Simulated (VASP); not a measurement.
These are PBE GGA, VASP's PBE PAW potentials (set 64) (plane waves; VASP) values and carry that method's errors.

VASP input:

### POSCAR
```
PbI2
1.0
  2.3256000000  -4.0280580000   0.0000000000
  2.3256000000   4.0280580000   0.0000000000
  0.0000000000   0.0000000000   7.1196000000
Pb I
1 2
Direct
  0.0000000000   0.0000000000   0.0000000000
  0.3333330000   0.6666670000   0.2680000000
  0.6666670000   0.3333330000   0.7320000000
```

File KPOINTS:
```
Automatic mesh
0
Gamma
5 5 3
0 0 0
```

**INCAR**
```
SYSTEM=PbI2
PREC=Accurate; ENCUT=400; LREAL=.FALSE.
LASPH=.TRUE.; NBANDS=15
EDIFF=1E-6; NELM=100; ALGO=Normal
LMAXMIX=4
ISMEAR=0; SIGMA=0.05
GGA=PE
ISIF=2
LWAVE=.FALSE.; LCHARG=.FALSE.
```

POTCAR, in this order: Pb_d I (PBE.64 set). Program: vasp_std.

### Question
Estimate the energy per atom (σ→0).

### Answer

| Quantity | Result |
|---|---|
| energy per atom (σ→0) | -2.863 eV/atom |

OSZICAR:
```
...
DAV:   7    -0.858582491255E+01    0.85929E-02   -0.21123E-01   444   0.253E+00    0.106E+00
DAV:   8    -0.858936677497E+01   -0.35419E-02   -0.20658E-02   395   0.157E+00    0.211E-01
DAV:   9    -0.858985982092E+01   -0.49305E-03   -0.26992E-03   458   0.408E-01    0.559E-02
DAV:  10    -0.858995030347E+01   -0.90483E-04   -0.19115E-04   395   0.100E-01    0.352E-02
DAV:  11    -0.859001353365E+01   -0.63230E-04   -0.10386E-04   451   0.748E-02    0.845E-03
DAV:  12    -0.859001281806E+01    0.71559E-06   -0.11349E-05   458   0.244E-02    0.430E-03
DAV:  13    -0.859001340276E+01   -0.58470E-06   -0.18814E-06   294   0.890E-03
   1 F= -.85900134E+01 E0= -.85900134E+01  d E =-.221694E-15
```

The compound is PbI2 in the 1T layered structure. The cell was not relaxed at this level. The run is one of a series of settings (NBANDS = 15 against the base run), some of them coarse on purpose.
